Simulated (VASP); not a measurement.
# YZn31S31 (a cell with a defect) in VASP: single point with PBEsol

Aim: the single point of YZn31S31 (a cell with a defect) with PBEsol.

All numbers are computed with VASP 6.6.1; they aren't measurements. Logs are shortened: lines on timing, memory, paths and dates and some standing lists are left out, and cuts for length are marked.

## (1) The cell of the first run

The cell holds a defect, 63 atoms: a = 10.713 Å, b = 10.713 Å, c = 10.713 Å, α = 90.00°, β = 90.00°, γ = 90.00°.

## (2) Single point, PBEsol

Contents of INCAR:

```
SYSTEM = YZn31S31
  PREC = Accurate
  ENCUT = 400
  EDIFF = 1E-6
  ISMEAR = -1
  SIGMA = 0.05
  LREAL = Auto
  LASPH = .True.
  NELM = 120
  ALGO = Normal
  ISIF = 2
  LWAVE = .False.
  LCHARG = .True.
  GGA = PS
  LELF = .True.
  LVHAR = .True.
  NELECT = 570.0
  ISYM = 0
  NBANDS = 322
  GGA_COMPAT = .False.
```

Contents of KPOINTS:

```
Automatic mesh
0
Gamma
  1 1 1
  0.25 0.25 0.25
```

Contents of POSCAR:

```
YZn31S31
1.0
   10.7125360000      0.0000000000      0.0000000000
    0.0000000000     10.7125360000      0.0000000000
    0.0000000000      0.0000000000     10.7125360000
Zn Y S
31 1 31
Direct
    0.0047140000      0.9939910000      0.9939740000
    0.0009160000      0.9935540000      0.4986080000
    0.0010170000      0.4986640000      0.9934920000
    0.0035380000      0.5444250000      0.5443670000
    0.4975710000      0.0021720000      0.0022610000
    0.4969880000      0.0015560000      0.5001350000
    0.4970800000      0.5000790000      0.0016670000
    0.2431940000      0.2559160000      0.9930420000
    0.2386280000      0.2453670000      0.4974760000
    0.2446690000      0.7500820000      0.9938400000
    0.2557450000      0.7060270000      0.5429580000
    0.7535520000      0.2493490000      0.0018520000
    0.7551220000      0.2495390000      0.5020980000
    0.7554590000      0.7508900000      0.0003620000
    0.7518720000      0.7569300000      0.4953970000
    0.2432230000      0.9929520000      0.2559360000
    0.2447200000      0.9938030000      0.7501410000
    0.2387240000      0.4974600000      0.2454690000
    0.2561140000      0.5423950000      0.7065230000
    0.7535260000      0.0018500000      0.2493710000
    0.7554670000      0.0002540000      0.7508990000
    0.7551780000      0.5019820000      0.2495530000
    0.7518700000      0.4953700000      0.7569410000
    0.0055200000      0.2561780000      0.2561520000
    0.0035380000      0.2569890000      0.7512370000
    0.0035230000      0.7512500000      0.2570060000
    0.0036740000      0.7095600000      0.7094880000
    0.4965010000      0.2482290000      0.2482660000
    0.5024210000      0.2374750000      0.7577620000
    0.5023600000      0.7576500000      0.2375950000
    0.4998360000      0.7592660000      0.7593210000
    0.4728050000      0.5089280000      0.5088210000
    0.1244610000      0.1248780000      0.1249160000
    0.1193250000      0.1211720000      0.6262530000
    0.1193770000      0.6262080000      0.1212030000
    0.6250250000      0.1255500000      0.1255500000
    0.6273660000      0.1229300000      0.6243140000
    0.6273940000      0.6242520000      0.1230230000
    0.6334980000      0.6362720000      0.6362780000
    0.3705270000      0.3739950000      0.1247960000
    0.3588850000      0.3496130000      0.6441330000
    0.3685880000      0.8776300000      0.1199250000
    0.3762980000      0.8755790000      0.6256150000
    0.8786420000      0.3750170000      0.1249070000
    0.8744400000      0.3774570000      0.6257730000
    0.8793160000      0.8752750000      0.1266610000
    0.8753760000      0.8736930000      0.6255130000
    0.3704990000      0.1247260000      0.3740360000
    0.3685850000      0.1198840000      0.8777530000
    0.3586420000      0.6443020000      0.3497320000
    0.3764460000      0.6255880000      0.8758110000
    0.8786060000      0.1249910000      0.3750340000
    0.8793190000      0.1266440000      0.8752410000
    0.8744170000      0.6257880000      0.3774260000
    0.8754160000      0.6255520000      0.8736090000
    0.1194780000      0.3886370000      0.3887120000
    0.1317320000      0.3902290000      0.8619060000
    0.1316500000      0.8619460000      0.3902760000
    0.1151920000      0.8595820000      0.8596400000
    0.6280140000      0.3713930000      0.3714280000
    0.6224500000      0.3710840000      0.8781850000
    0.6224200000      0.8781320000      0.3711300000
    0.6290920000      0.8806910000      0.8807320000
```

Potentials or basis: VASP PAW PBE potentials, release 64 (Zn, Y_sv, S).

The run is started by

```sh
cat potpaw_PBE.64/Zn/POTCAR potpaw_PBE.64/Y_sv/POTCAR potpaw_PBE.64/S/POTCAR > POTCAR
mpirun -np 1 vasp_std > vasp.out
```

OUTCAR:

```text
SYSTEM = YZn31S31
   PREC = Accurate
   ENCUT = 400
   EDIFF = 1E-6
   ISMEAR = -1
   LREAL = Auto
   LASPH = .True.
   NELM = 120
   ISIF = 2
   GGA = PS
   NELECT = 570.0
   ISYM = 0

 ion  position               nearest neighbor table
   1  0.005  0.994  0.994-  53 2.33  46 2.33  59 2.35  33 2.36
   2  0.001  0.994  0.499-  58 2.30  47 2.30  34 2.31  52 2.33
   3  0.001  0.499  0.993-  57 2.30  55 2.30  35 2.31  44 2.34
   4  0.004  0.544  0.544-  54 2.42  45 2.42  27 2.50  56 2.67
   5  0.498  0.002  0.002-  42 2.30  49 2.30  36 2.31  63 2.32
   6  0.497  0.002  0.500-  43 2.30  48 2.32  37 2.33  62 2.34
   7  0.497  0.500  0.002-  51 2.30  40 2.32  38 2.33  61 2.34
   8  0.243  0.256  0.993-  40 2.34  49 2.34  57 2.34  33 2.36
   9  0.239  0.245  0.497-  34 2.30  56 2.31  41 2.32  48 2.33
  10  0.245  0.750  0.994-  59 2.32  51 2.32  35 2.33  42 2.34
  11  0.256  0.706  0.543-  43 2.40  50 2.44  19 2.48  58 2.69  32 3.16
  12  0.754  0.249  0.002-  44 2.31  53 2.32  36 2.33  61 2.33
  13  0.755  0.250  0.502-  45 2.29  52 2.32  37 2.33  60 2.35
  14  0.755  0.751  0.000-  55 2.30  46 2.32  63 2.33  38 2.33
  15  0.752  0.757  0.495-  47 2.29  54 2.30  62 2.32  39 2.36
  16  0.243  0.993  0.256-  48 2.34  42 2.34  58 2.34  33 2.36
  17  0.245  0.994  0.750-  59 2.32  43 2.32  34 2.33  49 2.34
  18  0.239  0.497  0.245-  35 2.30  56 2.31  50 2.32  40 2.33
  19  0.256  0.542  0.707-  51 2.40  41 2.43  11 2.48  57 2.68  32 3.16
  20  0.754  0.002  0.249-  52 2.31  46 2.32  36 2.33  62 2.33
  21  0.755  0.000  0.751-  47 2.30  53 2.32  63 2.33  37 2.33
  22  0.755  0.502  0.250-  54 2.30  44 2.32  38 2.33  60 2.35
  23  0.752  0.495  0.757-  55 2.29  45 2.30  61 2.32  39 2.36
  24  0.006  0.256  0.256-  44 2.33  52 2.33  56 2.35  33 2.36
  25  0.004  0.257  0.751-  57 2.31  45 2.32  34 2.33  53 2.34
  26  0.004  0.751  0.257-  58 2.31  54 2.32  35 2.33  46 2.34
  27  0.004  0.710  0.709-  55 2.41  47 2.41   4 2.50  59 2.57
  28  0.497  0.248  0.248-  36 2.31  40 2.32  48 2.32  60 2.34
  29  0.502  0.237  0.758-  41 2.30  49 2.30  37 2.31  61 2.32
  30  0.502  0.758  0.238-  50 2.30  42 2.30  38 2.31  62 2.32
  31  0.500  0.759  0.759-  63 2.30  51 2.31  43 2.31  39 2.35
  32  0.473  0.509  0.509-  41 2.55  50 2.55  39 2.59  60 2.66  11 3.16  19 3.16
  33  0.124  0.125  0.125-  24 2.36   1 2.36   8 2.36  16 2.36
  34  0.119  0.121  0.626-   9 2.30   2 2.31  17 2.33  25 2.33
  35  0.119  0.626  0.121-  18 2.30   3 2.31  10 2.33  26 2.33
  36  0.625  0.126  0.126-  28 2.31   5 2.31  20 2.33  12 2.33
  37  0.627  0.123  0.624-  29 2.31   6 2.33  13 2.33  21 2.33
  38  0.627  0.624  0.123-  30 2.31   7 2.33  22 2.33  14 2.33
[... 23 lines left out ...]
  62  0.622  0.878  0.371-  30 2.32  15 2.32  20 2.33   6 2.34
  63  0.629  0.881  0.881-  31 2.30   5 2.32  21 2.33  14 2.33

IMPORTANT INFORMATION: All symmetrisations will be switched off!
NOSYMM: (Re-)initialisation of all symmetry stuff for point group C_1.

[... 206 lines left out ...]
   NELECT =     570.0000    total number of electrons
   NUPDOWN=      -1.0000    fix difference up-down
   EMIN   =  10.00;   EMAX   =-10.00  energy-range for DOS
   EFERMI =   0.00;   METHOD = LEGACY
   ISMEAR =    -1;   SIGMA  =   0.05  broadening in eV -4-tet -1-fermi 0-gaus
   EFERMI_NEDOS =   21; number of points for ismear=-14 and -15
   IALGO  =     38    algorithm
   IMIX   =      4    mixing-type and parameters
     AMIX     =   0.40;   BMIX     =  1.00
     AMIX_MAG =   1.60;   BMIX_MAG =  1.00
  volume/ion in A,a.u.               =      19.51       131.68
  Fermi-wavevector in a.u.,A,eV,Ry     =   1.267090  2.394453 21.844388  1.605517
  Thomas-Fermi vector in A             =   2.400256
   LORBIT       =      0    0 simple, 1 ext, 2 COOP (PROOUT), +10 PAW based schemes
   GGA     = PS    functional components
   LHFCALC =     F    Hartree Fock is set to
   AEXX    =    0.0000 exact exchange contribution
   IVDW    =     0    specifies the selected vdW correction
   LEPSILON=     F    determine dielectric tensor
   LRPA    =     F    only Hartree local field effects (RPA)
 non-spin polarized calculation
  energy-cutoff  :      400.00
  volume of cell :     1229.35
 maximum number of plane-waves:     22331
 NGX is ok and might be reduce to    70
   NGX = 35   NGY = 35   NGZ = 35

 number of electron     570.0000087 magnetization

 Free energy of the ion-electron system (eV)
  ---------------------------------------------------
  ext. energy  EPLUGINS =         0.00000000
  ---------------------------------------------------
  free energy    TOTEN  =      -237.28382595 eV

  energy without entropy =     -237.28382300  energy(sigma->0) =     -237.28382448

 E-fermi :   4.1221     XC(G=0):  -9.9679

 val. band max:        3.4468454862   @ k =   0.2500   0.2500   0.2500
 cond. band min:       4.7668197607   @ k =   0.2500   0.2500   0.2500
 fundamental gap:      1.3199742745
 Fermi energy:         4.1221242272

 k-point     1 :       0.2500    0.2500    0.2500
  band No.  band energies     occupation
      1     -39.4382      2.00000
      2     -19.6133      2.00000
      3     -19.5692      2.00000
      4     -19.5406      2.00000
      5     -10.9529      2.00000
      6     -10.6793      2.00000
[... 1189 lines left out ...]
    296       6.0698      0.00000
    297       6.1575      0.00000
 [bands above 297 left out]

------------------------ aborting loop because EDIFF is reached ----------------------------------------

  FORCE on cell =-STRESS in cart. coord.  units (eV):
  Direction    XX          YY          ZZ          XY          YZ          ZX
  --------------------------------------------------------------------------------------
  -------------------------------------------------------------------------------------
  Total        7.6816676      4.6622675      4.6533875      0.9066650     -1.1099652      0.9761144
  in kB       10.0112708      6.0761836      6.0646105      1.1816274     -1.4465821      1.2721386
  external PRESSURE =       7.3840217 kB  Pullay stress =       0.0000000 kB

 VOLUME and BASIS-vectors are now :
 -----------------------------------------------------------------------------
  energy-cutoff  :      400.00
  volume of cell :     1229.35
      direct lattice vectors                 reciprocal lattice vectors
    10.712536000  0.000000000  0.000000000     0.093348578  0.000000000  0.000000000
     0.000000000 10.712536000  0.000000000     0.000000000  0.093348578  0.000000000
     0.000000000  0.000000000 10.712536000     0.000000000  0.000000000  0.093348578

 POSITION                                       TOTAL-FORCE (eV/Angst)
 -----------------------------------------------------------------------------------
      0.05050     10.64816     10.64798        -0.002889     -0.010779     -0.009673
      0.00981     10.64348      5.34136        -0.019308     -0.020491     -0.003392
      0.01089      5.34196     10.64282        -0.023333     -0.002397     -0.020396
      0.03790      5.83217      5.83155         0.011419      0.002927      0.001971
      5.33025      0.02327      0.02422         0.002840     -0.019347     -0.019453
      5.32400      0.01667      5.35771         0.007294     -0.013713     -0.032030
[... 55 lines left out ...]
      6.66770      9.40702      3.97574         0.016140      0.017809      0.026270
      6.73917      9.43443      9.43487        -0.007242      0.012986      0.013682
 -----------------------------------------------------------------------------------
    total drift:                                0.009413     -0.017883     -0.018879

  FREE ENERGIE OF THE ION-ELECTRON SYSTEM (eV)
  ---------------------------------------------------
  free  energy   TOTEN  =      -237.2838259533 eV

  energy  without entropy=     -237.2838229968  energy(sigma->0) =     -237.28382448
```

It took 76 min on 1 thread of Intel Xeon 8259CL, shared host; peak memory 1.1 GiB.

Results:

```yaml
Free_energy: -237.2838 eV
Largest_force: 0.104 eV/Å
```

Forces on the atoms (eV/Å):
```
Zn  -0.003 -0.011 -0.010
Zn  -0.019 -0.020 -0.003
Zn  -0.023 -0.002 -0.020
Zn   0.011  0.003  0.002
Zn   0.003 -0.019 -0.019
Zn   0.007 -0.014 -0.032
Zn   0.009 -0.035 -0.012
Zn   0.000 -0.019 -0.024
Zn   0.022 -0.003  0.013
Zn  -0.009 -0.003 -0.003
Zn  -0.043 -0.071  0.000
Zn  -0.011 -0.024 -0.013
Zn  -0.025 -0.033 -0.043
Zn  -0.013 -0.038 -0.016
Zn  -0.020  0.011  0.020
Zn  -0.003 -0.025 -0.017
Zn  -0.011 -0.003 -0.004
Zn   0.018  0.012 -0.003
Zn  -0.044  0.001 -0.072
Zn  -0.011 -0.012 -0.021
Zn  -0.015 -0.012 -0.035
Zn  -0.026 -0.040 -0.032
Zn  -0.020  0.020  0.012
Zn  -0.019 -0.023 -0.021
Zn  -0.006 -0.019 -0.005
Zn  -0.003 -0.003 -0.019
Zn   0.030  0.013  0.011
Zn  -0.002 -0.008 -0.005
Zn  -0.019 -0.014 -0.031
Zn  -0.016 -0.030 -0.016
Zn   0.003  0.000 -0.002
Y    0.000  0.074  0.074
S   -0.008  0.013  0.012
S    0.007  0.024  0.015
S    0.003  0.013  0.027
S    0.019  0.014  0.016
S    0.014 -0.002  0.030
S    0.015  0.032  0.001
S    0.004 -0.021 -0.020
S    0.011  0.012  0.007
S    0.057 -0.052 -0.030
S   -0.001  0.030  0.000
S   -0.024  0.010  0.055
S    0.017  0.022  0.024
S    0.059  0.034 -0.014
S    0.010  0.027  0.034
S   -0.034  0.008 -0.008
S    0.012  0.008  0.011
S   -0.001  0.000  0.026
S    0.055 -0.034 -0.045
S   -0.026  0.055  0.006
S    0.013  0.023  0.020
S    0.009  0.034  0.029
S    0.058 -0.017  0.033
S   -0.036 -0.008  0.014
S   -0.056  0.039  0.033
S    0.014  0.005 -0.005
S    0.014 -0.006  0.002
S    0.051  0.021  0.018
S   -0.023  0.003  0.002
S    0.016  0.028  0.015
S    0.016  0.018  0.026
S   -0.007  0.013  0.014
```

Caveat: the cell carries a net charge on a neutralising background, which shifts energy and pressure; the cell is charged against a uniform background, so pressure and absolute levels hang on convention; the PAW data sets were made with another functional, which shifts forces and pressure a little.
